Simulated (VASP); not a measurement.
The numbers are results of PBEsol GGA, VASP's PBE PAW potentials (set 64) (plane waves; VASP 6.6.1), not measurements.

A VASP calculation is set up with these files.

KPOINTS:
```
Automatic mesh
0
Gamma
10 10 5
0 0 0
```

File POSCAR:
```
PbI2
1.0
  1.8592218450  -3.2202706919   0.0000000000
  1.8592218450   3.2202706919   0.0000000000
  0.0000000000   0.0000000000   6.6958528420
Pb I
1 2
Cartesian
  0.0000000000   0.0000000000   0.0000000000
  1.8592218450   1.0734257108   2.0974316626
  1.8592218450  -1.0734257108   4.5984211794
```

### INCAR
```
# general
SYSTEM  = PbI2
PREC    = Accurate
ENCUT   = 500   # plane-wave cut-off (eV)
LREAL   = .FALSE.   # projection in real space or not
LASPH   = .TRUE.   # aspherical one-centre terms

# electronic loop
EDIFF   = 1E-6
NELM    = 100   # most electronic steps
ALGO    = Normal   # blocked Davidson
LMAXMIX = 4   # l cut-off of mixed one-centre charges

# smearing
ISMEAR  = 1   # Methfessel-Paxton
SIGMA   = 0.1   # width (eV)

# functional
GGA     = PS

# ions
IBRION  = 2   # conjugate gradients
NSW     = 40
ISIF    = 3   # ions, shape and volume
EDIFFG  = -0.02   # ionic stop
PSTRESS = 200

# output
LWAVE   = .FALSE.
LCHARG  = .FALSE.
```

POTCAR, in this order: Pb_d I (PBE.64 set). Program: vasp_std.

Without a dispersion term in the relaxation, distances and binding between the weakly bound layers, chains or molecules are unreliable, and so is what depends on them. Unless said otherwise, spin-orbit coupling is left out, though it shifts the bands of the heavy elements here.

Problem. Predict the energy per atom (σ→0), volume per atom, band gap (on the k-mesh).

Solution. 
The energy per atom (σ→0) is -2466 meV/atom and the band gap (on the k-mesh) is none (metal, semimetal or under 0.01 eV). The volume per atom is 26.42 Å³/atom.

**OSZICAR**
```
...
       N       E                     dE             d eps       ncg     rms          rms(c)
DAV:   1    -0.739753620385E+01   -0.21298E-01   -0.28957E-02  2714   0.267E+00    0.183E-01
DAV:   2    -0.739678831841E+01    0.74789E-03   -0.16720E-03  2630   0.693E-01    0.706E-02
DAV:   3    -0.739664272247E+01    0.14560E-03   -0.42026E-04  2720   0.314E-01    0.207E-02
DAV:   4    -0.739663462845E+01    0.80940E-05   -0.24447E-05  3204   0.581E-02    0.241E-02
DAV:   5    -0.739663223439E+01    0.23941E-05   -0.36669E-06  2196   0.239E-02    0.773E-03
DAV:   6    -0.739663185538E+01    0.37901E-06   -0.49692E-07  1054   0.718E-03
  10 F= 0.24982443E+01 E0= 0.24981163E+01  d E =-.413421E-03
```

The compound is PbI2 in the 1T layered structure. This run relaxes it under an external pressure of 20 GPa, so F and E0 in the last line of OSZICAR are enthalpies that include the pressure-volume term, while the energy per atom above leaves it out. At this pressure the 1T structure is hypothetical: other phases, which may be more stable, weren't tried. Symmetry was kept, so distortions that lower it aren't found.
